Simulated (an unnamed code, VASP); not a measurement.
**Cross-check of HfN (HfN strained to the junction's net) between VASP and the unnamed code**

Aim: how closely do two programs agree when they are given the same cell, functional and k mesh? The cell is generated by rule, not measured, and may not be a known phase. The structure shown is the end of the unnamed-code relaxation below.

Main program and level: unnamed code; plane waves, with VASP 6.6.1 beside it; PBE.

## (1) The starting structure

It takes space group I4/mmm (No. 139, tetragonal). The conventional cell has a = 3.183 Å, b = 3.183 Å, c = 4.565 Å, α = 90.00°, β = 90.00°, γ = 90.00°. Nearest to N lie 6 Hf at 2.25 to 2.28 Å. Nearest to Hf lie 6 N at 2.25 to 2.28 Å. Farther neighbours and most contacts between anions are not listed.

## (2) the unnamed code: relaxation, PBE

The unnamed code runs on its default PAW (the set named soft_2) files.

This run makes the geometry at which the two programs are then compared.

input.yaml

```yaml
crystal:
  lattice:
    - [3.183, 0.0, 0.0]
    - [0.0, 3.183, 0.0]
    - [0.0, 0.0, 4.5499907617]
  atoms:
    - { symbol: "N", position: [0.0, 0.0, 0.0] }
    - { symbol: Hf, position: [0.5, 0.5, 0.0] }
    - { symbol: "N", position: [0.5, 0.5, 0.5] }
    - { symbol: Hf, position: [0.0, 0.0, 0.5] }
kpoints:
  mp_grid: { grid: [10, 10, 7] }
scf:
  occupations: { method: fermi_dirac, width: 0.1 }
  max_iter: 150
hamiltonian:
  xc: pbe
relax:
  f_tol: 0.01
  max_steps: 40
  cell: { fix: [a, b, angles] }
```

Command:

```sh
$ dft run input.yaml --threads 4 --pin off --max-ram 12288MiB --backend cpu --events-out ev --progress --plain --runs-dir out
```

Numbers of over 12 decimals in the logs are rounded to 6 here.

What it wrote:

```text
Engine: dft, aarch64-unknown-linux-gnu
Pseudopotentials: kind: paw
Pseudopotential: N, paw, valence charge 5, recommended cutoff 420 eV (normal), N.paw
Pseudopotential: Hf, paw, valence charge 26, recommended cutoff 420 eV (normal), Hf.paw
Functional definition: PBE
  parameter kappa = 0.804
  parameter beta = 0.066725
  exchange = pbe_x(kappa = kappa, mu = beta*pi^2/3)
  correlation = pbe_c(beta = beta)
Crystal: 4 atoms, lattice volume = 46.098 Å³
Basis set: ecut = 420 eV, 919 PW (Γ), exchange–correlation on 48×48×64 points (8 copies of the dense FFT grid, shifted against one another)
Bands: 38, of which v1, the nominal top of the filled ones, is band 31 counted from 1 (30 counted from 0)
Symmetry: 32 space group operations
Space group: I4/mmm (ITA 139), of the structure as read, at distance tolerance 3.6e-5 Å
k-points: 84 of 700
Non-local potential: N, projectors of the file, l = 0: 2, l = 1: 2, l = 2: 1
Non-local potential: Hf, projectors of the file, l = 0: 3, l = 1: 2, l = 2: 2, l = 3: 3
PAW form: soft (Blöchl's): semilocal exchange-correlation on the pseudo side does not see the compensation charge
PAW one-centre angular grid: N, 110 points (default); XC on 64 Gauss nodes
PAW one-centre angular grid: Hf, 590 points (default); XC on 64 Gauss nodes
Initial density: superposition of atomic densities (neutral atoms: chi_scale 0, normalization atom), corrected by the library's trained network
Initial wavefunctions: pseudopotential atomic-orbital guess
Functional: x = pbe(κ = 0.804, μ = 0.219515), c = pbe(β = 0.066725)
SCF iter   1: F=—  HF=-32217.378162 eV  |F-HF|=—  |Δ(HF+E_count)|=         —  Δρ=5.23e-3  dr2=1.52e-2  ethr=1.77e-3  ⟨swp⟩=4.8  Hψ=10005  notcnv=0  defer=3
preconditioner: auto → Kerker (q_TF=auto, 2.866 Å⁻¹)  [metal: Δε(μ)=0.057 eV  Ē_g=18.308 eV  σ=0.100 eV  W_gap=0.14  n_scr=20 (ndim 8)  ℏωp=41.7 eV  f_vac=0.000  D(μ)=1.32/eV (n_scr^D=6)]
SCF iter   2: F=—  HF=-32217.374558 eV  |F-HF|=—  |Δ(HF+E_count)|=   3.60e-3  Δρ=1.31e-3  dr2=7.50e-4  ethr=2.46e-5  ⟨swp⟩=2.0  Hψ=5256  notcnv=0  defer=10
SCF iter   3: F=—  HF=-32217.374305 eV  |F-HF|=—  |Δ(HF+E_count)|=   2.53e-4  Δρ=7.13e-4  dr2=1.47e-4  ethr=1.21e-6  ⟨swp⟩=2.7  Hψ=5352  notcnv=0  defer=10
SCF iter   4: F=—  HF=-32217.374286 eV  |F-HF|=—  |Δ(HF+E_count)|=   1.90e-5  Δρ=3.10e-4  dr2=1.91e-5  ethr=2.38e-7  ⟨swp⟩=2.0  Hψ=5760  notcnv=0  defer=10
SCF iter   5: F=—  HF=-32217.374166 eV  |F-HF|=—  |Δ(HF+E_count)|=   1.20e-4  Δρ=6.43e-5  dr2=7.72e-7  ethr=3.08e-8  ⟨swp⟩=2.6  Hψ=5770  notcnv=0  defer=10
SCF iter   6: F=—  HF=-32217.374166 eV  |F-HF|=—  |Δ(HF+E_count)|=   2.79e-7  Δρ=1.20e-5  dr2=4.21e-8  ethr=1.61e-10  ⟨swp⟩=5.4  Hψ=13704  notcnv=0
SCF iter   7: F=-32217.374166 eV  HF=-32217.374166 eV  |F-HF|=2.31e-9  |Δ(HF+E_count)|=   2.02e-9  Δρ=2.82e-6  dr2=2.26e-9  ethr=6.79e-11  ⟨swp⟩=4.3  Hψ=11317  notcnv=0
SCF 1 converged in 7 iterations: F = -32217.374166 eV  dr2 = 2.26e-9
  greatest PAW one-centre occupation: 0.998 electrons in one spin orbital (limit 2), on the Hf atom at site 3 (counted from 0), in its partial waves of l = 0
relax step   1: F+E_penalty+E_count = -32217.37416562 eV  Δ(F+E_penalty+E_count) = +0.000e0 eV  max|allowed force component| = 1.578e-29 eV/Å  Δτ_max = 0.0000 Å  P = +5.630 GPa  Ω = 46.098 Å³  fix = [a, b, alpha, beta, gamma]  reactions: a +7.498, b +7.498 GPa  (7 SCF iters, dr2 threshold 1.00e-7 eV, accepted)
[...]
relax step   2: F+E_penalty+E_count = -32217.37450994 eV  Δ(F+E_penalty+E_count) = -3.443e-4 eV  max|allowed force component| = 1.726e-29 eV/Å  Δτ_max = 0.0000 Å  P = +4.611 GPa  Ω = 46.271 Å³  energy of the carried Pulay correction = -5.241e-4 eV  fix = [a, b, alpha, beta, gamma]  reactions: a +7.050, b +7.050 GPa  (5 SCF iters, dr2 threshold 4.00e-7 eV, accepted)
[...]
relax step   3: F+E_penalty+E_count = -32217.37459261 eV  Δ(F+E_penalty+E_count) = -8.267e-5 eV  max|allowed force component| = 2.367e-30 eV/Å  Δτ_max = 0.0000 Å  P = +4.734 GPa  Ω = 46.250 Å³  energy of the carried Pulay correction = -4.596e-4 eV  fix = [a, b, alpha, beta, gamma]  reactions: a +7.107, b +7.107 GPa  (3 SCF iters, dr2 threshold 1.77e-7 eV, accepted)
[...]
relax step   4: F+E_penalty+E_count = -32217.37507360 eV  Δ(F+E_penalty+E_count) = -4.810e-4 eV  max|allowed force component| = 3.530e-29 eV/Å  Δτ_max = 0.0000 Å  P = +4.747 GPa  Ω = 46.250 Å³  fix = [a, b, alpha, beta, gamma]  reactions: a +7.115, b +7.115 GPa  stress off target by 1.22e-2 GPa on what of the cell is left free  SCF on the basis re-selected at this cell (its energy is not comparable with the rows above)  (6 SCF iters)
basis re-selected at this cell: Δ(F+E_penalty+E_count) = -4.810e-4 eV, ΔP = +0.013 GPa vs the last step (what re-selecting the basis moved, of the pressure what is left beyond the Pulay correction that the steps carried, after the strain that the cell walked since its last selection, with what the two solves' SCF thresholds leave and, on support functions, any second-order correction that the steps lacked; it is no m [...]
SCF converged after 6 iterations
Free energy (F): -32217.375074 eV
Harris-Foulkes:  -32217.375074 eV  (|F-HF|=7.28e-12)
Internal energy: -32217.332454 eV  (E = F + TS)
E sigma→0 (E₀):  -32217.353764 eV
Entropy (-TS):   -0.042620 eV (-10.655 meV/atom)
Fermi energy:    23.885772 eV
--- Per-component energies (eV) ---
  E_band       = 359.925755
  E_kinetic    = 1114.250452
  E_local      = -9456.845083  (includes V_loc(G=0)·N_el)
  E_nonlocal   = -2396.845952
  E_hartree    = 4490.306954
  E_xc         = -723.560391
  E_vxc        = -690.062294  (∫ρ·V_xc dr)
  E_paw        = -14109.539502  (= ΣΔE_a)
  E_vpaw       = 2808.814490  (= ΣTr[D̂ρ^β])
  E_aug_tail   = 0.000192  (compensation charges beyond the density's cutoff)
  E_ewald      = -11135.099125
  E_smearing   = -0.042620  (= −TS)
  E_closure    = 0.000000  (closes the sum)
  Σ components = -32217.375074   (vs F -32217.375074, Δ=0.00e0)
--- Forces (eV/Å), atoms counted from 1 ---
  atom   1  N      0.00000000     0.00000000     0.00000000
  atom   2  Hf    -0.00000000    -0.00000000     0.00000000
  atom   3  N      0.00000000     0.00000000     0.00000000
  atom   4  Hf     0.00000000    -0.00000000     0.00000000
  max |Σ_I F_I| component: 4.81e-29 eV/Å
--- Stress (GPa, compression-positive) ---
        7.114566       0.000000       0.000000
        0.000000       7.114566       0.000000
        0.000000       0.000000       0.012181
  P = ⅓ Tr σ = 4.7471 GPa (47.471 kbar)
--- Relaxed structure (3 steps of the walk, 3 accepted, 1 SCFs on fresh bases) ---
  F+E_penalty+E_count = -32217.37507360 eV   max|allowed force component| = 3.530e-29 eV/Å   (the final SCF, on the basis selected at the relaxed cell)
  cell:  # Å, volume = 46.2498 Å³
    - [3.183, 0, 0.0]
    - [0, 3.183, 0.0]
    - [0.0, 0.0, 4.564955]
  atoms:
    - { symbol: N, position: [0, 0, 0.0] }
    - { symbol: Hf, position: [0.5, 0.5, 0.0] }
    - { symbol: N, position: [0.5, 0.5, 0.5] }
    - { symbol: Hf, position: [0, 0, 0.5] }
```

The job ended after 7.3 s (4 threads of Arm Neoverse V1, shared host; peak memory 0.44 GiB).

In the SCF lines HF is the Harris–Foulkes energy and dr2 the Hartree energy of the density residual, in eV; the loop may stop once dr2 is under the threshold and the program's other checks hold. Hψ counts applications of the Hamiltonian.

## (3) VASP: single point, PBE

The same cell, functional, mesh and smearing now go to VASP, with its own data sets.

Lines of VASP's logs that name or quote its potential files are left out.

INCAR

```
SYSTEM = HfN
PREC = Accurate
ENCUT = 600
EDIFF = 1E-06
NELM = 120
ISMEAR = -1
SIGMA = 0.1
LREAL = .FALSE.
ALGO = Normal
GGA = PE
NBANDS = 21
LASPH = .TRUE.
LORBIT = 11
LWAVE = .FALSE.
LCHARG = .FALSE.
ISIF = 2
GGA_COMPAT = .FALSE.
```

POSCAR

```
HfN
1.0
    3.1830000000      0.0000000000      0.0000000000
    0.0000000000      3.1830000000      0.0000000000
    0.0000000000      0.0000000000      4.5649553181
N Hf
2 2
Direct
    0.0000000000      0.0000000000      0.0000000000
    0.5000000000      0.5000000000      0.5000000000
    0.5000000000      0.5000000000      0.0000000000
    0.0000000000      0.0000000000      0.5000000000
```

KPOINTS

```
Automatic mesh
0
Gamma
10 10 7
0 0 0
```

PAW data sets: N and Hf_pv (PBE family, release 64).

Command:

```sh
$ mpirun -np 1 vasp_std
```

What it wrote:

```text
[banner, memory and clock lines left out]
running    1 mpi-ranks, on    1 nodes
 distrk:  each k-point on    1 cores,    1 groups
 distr:  one band on    1 cores,    1 groups

 POSCAR found type information on POSCAR N Hf
 POSCAR found :  2 types and       4 ions
 LDA part: xc-table for (Slater+PW92), standard interpolation
 POSCAR, INCAR and KPOINTS ok, starting setup
 FFT: planning ... GRIDC
 FFT: planning ... GRID_SOFT
 FFT: planning ... GRID
 WAVECAR not read
 entering main loop
       N       E                     dE             d eps       ncg     rms          rms(c)
DAV:   1     0.127360306717E+03    0.12736E+03   -0.18304E+04  3536   0.160E+03
DAV:   2    -0.424376897321E+02   -0.16980E+03   -0.16151E+03  4523   0.363E+02
DAV:   3    -0.494382000379E+02   -0.70005E+01   -0.68923E+01  4508   0.589E+01
DAV:   4    -0.495303917392E+02   -0.92192E-01   -0.91020E-01  4474   0.674E+00
DAV:   5    -0.495320771473E+02   -0.16854E-02   -0.16833E-02  4473   0.662E-01    0.690E+01
DAV:   6    -0.436717700770E+02    0.58603E+01   -0.32456E+01  4092   0.306E+01    0.558E+01
DAV:   7    -0.435571422441E+02    0.11463E+00   -0.19688E+00  4176   0.898E+00    0.312E+01
DAV:   8    -0.435406014395E+02    0.16541E-01   -0.12797E-01  4260   0.294E+00    0.736E+00
DAV:   9    -0.435266967519E+02    0.13905E-01   -0.72030E-02  4308   0.158E+00    0.316E+00
DAV:  10    -0.435255344217E+02    0.11623E-02   -0.52334E-03  4341   0.486E-01    0.273E-01
DAV:  11    -0.435255585489E+02   -0.24127E-04   -0.29902E-04  4320   0.130E-01    0.242E-02
DAV:  12    -0.435255546243E+02    0.39246E-05   -0.12972E-05  4286   0.283E-02    0.136E-02
DAV:  13    -0.435255548563E+02   -0.23201E-06   -0.11282E-06  3127   0.794E-03
   1 F= -.43525555E+02 E0= -.43504244E+02  d E =-.426221E-01
```

From OUTCAR (step 3):

```text
ion  position               nearest neighbor table
   1  0.000  0.000  0.000-   3 2.25   3 2.25   3 2.25   3 2.25   4 2.28   4 2.28
   2  0.500  0.500  0.500-   4 2.25   4 2.25   4 2.25   4 2.25   3 2.28   3 2.28
   3  0.500  0.500  0.000-   1 2.25   1 2.25   1 2.25   1 2.25   2 2.28   2 2.28   4 3.21   4 3.21
                             4 3.21   4 3.21   4 3.21   4 3.21   4 3.21   4 3.21
   4  0.000  0.000  0.500-   2 2.25   2 2.25   2 2.25   2 2.25   1 2.28   1 2.28   3 3.21   3 3.21
                             3 3.21   3 3.21   3 3.21   3 3.21   3 3.21   3 3.21

  LATTYP: Found a simple tetragonal cell.
 ALAT       =     3.1830000000
 C/A-ratio  =     1.4341675520

 Subroutine GETGRP returns: Found 16 space group operations
 (whereof 16 operations were pure point group operations)

The static configuration has the point symmetry D_4h.

 Found     84 irreducible k-points:

   k-points           NKPTS =     84   k-points in BZ     NKDIM =     84   number of bands    NBANDS=     21

   dimension x,y,z NGX =    28 NGY =   28 NGZ =   36
   dimension x,y,z NGXF=    56 NGYF=   56 NGZF=   72

   ENCUT  =  600.0 eV  44.10 Ry    6.64 a.u.   6.36  6.36  9.12*2*pi/ulx,y,z

   NELECT =      30.0000    total number of electrons

 k-points in reciprocal lattice and weights: Automatic mesh
   0.00000000  0.00000000  0.00000000       0.001
   0.10000000  0.00000000  0.00000000       0.006
   0.20000000  0.00000000  0.00000000       0.006
   0.30000000  0.00000000  0.00000000       0.006
   0.40000000  0.00000000  0.00000000       0.006
   0.50000000  0.00000000  0.00000000       0.003
   0.10000000  0.10000000  0.00000000       0.006
   0.20000000  0.10000000  0.00000000       0.011
   0.30000000  0.10000000  0.00000000       0.011
[...]
0.50000000  0.40000000  0.42857143       0.011
   0.50000000  0.50000000  0.42857143       0.003

 average (electrostatic) potential at core
       1 -61.5966       2 -61.5966       3 -34.7345       4 -34.7345

 E-fermi :   8.4171

 k-point     1 :       0.0000    0.0000    0.0000
  band No.  band energies     occupation
    ...
     14       5.3502      2.00000
     15       5.3502      2.00000
     16       7.9105      1.98747
     17       8.0695      1.94004
     18       8.0695      1.94004
     19       9.9097      0.00000
     20      10.4251      0.00000
     21      10.4379      0.00000

 k-point     2 :       0.1000    0.0000    0.0000
  band No.  band energies     occupation
    ...
     14       5.0538      2.00000
     15       5.6214      2.00000
     16       8.1721      1.84113
     17       8.1813      1.82725
     18       8.3438      1.35106
     19      10.0289      0.00000
     20      11.0723      0.00000
     21      11.1250      0.00000

 k-point     3 :       0.2000    0.0000    0.0000
  band No.  band energies     occupation
    ...
     13       4.0009      2.00000
     14       4.4946      2.00000
     15       6.8254      2.00000
     16       8.4594      0.79188
     17       8.5122      0.55748
     18       9.3098      0.00027
     19      10.3348      0.00000
     20      12.4847      0.00000
     21      12.7082      0.00000

  Total        1.3332610      1.3332610     -0.6992657      0.0000000      0.0000000     -0.0000000
  in kB       46.1865943     46.1865943    -24.2238400      0.0000000      0.0000000     -0.0000000
  external PRESSURE =      22.7164495 kB  Pullay stress =       0.0000000 kB

  energy-cutoff  :      600.00
  volume of cell :       46.25
      direct lattice vectors                 reciprocal lattice vectors
     3.183000000  0.000000000  0.000000000     0.314169023  0.000000000  0.000000000
     0.000000000  3.183000000  0.000000000     0.000000000  0.314169023  0.000000000
     0.000000000  0.000000000  4.564955318     0.000000000  0.000000000  0.219060195

 POSITION                                       TOTAL-FORCE (eV/Angst)
 -----------------------------------------------------------------------------------
      0.00000      0.00000      0.00000        -0.000000     -0.000000     -0.000000
      1.59150      1.59150      2.28248        -0.000000     -0.000000     -0.000000
      1.59150      1.59150      0.00000         0.000000      0.000000      0.000000
      0.00000      0.00000      2.28248        -0.000000     -0.000000     -0.000000
 -----------------------------------------------------------------------------------
    total drift:                                0.000000      0.000000      0.000000

  FREE ENERGIE OF THE ION-ELECTRON SYSTEM (eV)
  ---------------------------------------------------
  free  energy   TOTEN  =       -43.5255548563 eV

  energy  without entropy=      -43.4829327620  energy(sigma->0) =      -43.50424381

 total charge
# of ion       s       p       d       tot
------------------------------------------
    1        1.231   2.501   0.000   3.732
    2        1.231   2.501   0.000   3.732
    3        0.290   6.568   1.758   8.616
    4        0.290   6.568   1.758   8.616
--------------------------------------------------
tot          3.043  18.137   3.516  24.696

[... 3 further parts left out ...]
```

Harder data sets than Hf_pv exist (the GW ones), and pressures, volumes and forces can shift noticeably with them.

## (4) Comparison

Known differences besides the potentials themselves: the data sets hold 62 valence electrons in the unnamed code (on its default PAW (the set named soft_2) files) and 30 in VASP; the cutoff is 420 eV in the unnamed code and 600 eV in VASP; the unnamed code's pressure holds a Pulay correction, VASP's none. Total energies have different zeros and are not compared.

Both answers:

```
      quantity  unnamed  VASP  difference
pressure (GPa)    4.75  2.27       +2.48
```

## (5) Results

```
difference in pressure (single point, PBE) : 2.5 GPa
```

In words: The difference in pressure is 2.5 GPa (single point, PBE), beyond the 1 GPa picked in this series as the mark of a large difference. The data sets hold unlike numbers of valence electrons (62 in the unnamed code and 30 in VASP), so part of the differences may come from the potentials. What causes the difference of the single point, PBE pair stays open here. Such differences can come from data sets, numerical settings and the points named under the comparisons, not from the functional's error against experiment.

[Lines on the potential files, build, host, timing and source positions are cut from VASP's logs without a mark.]

[Logs are printed without paths, hosts, clocks, repeated set-up lines and the standing remarks that a program may print on its own settings, such as how far it seeks lower states.]

[Hosts, paths, dates, database ids (printed as entryN), source tags and the programs' standing remarks are cut or masked in the printed files.]

[VASP runs that did not converge can be left out without a line of their own.]
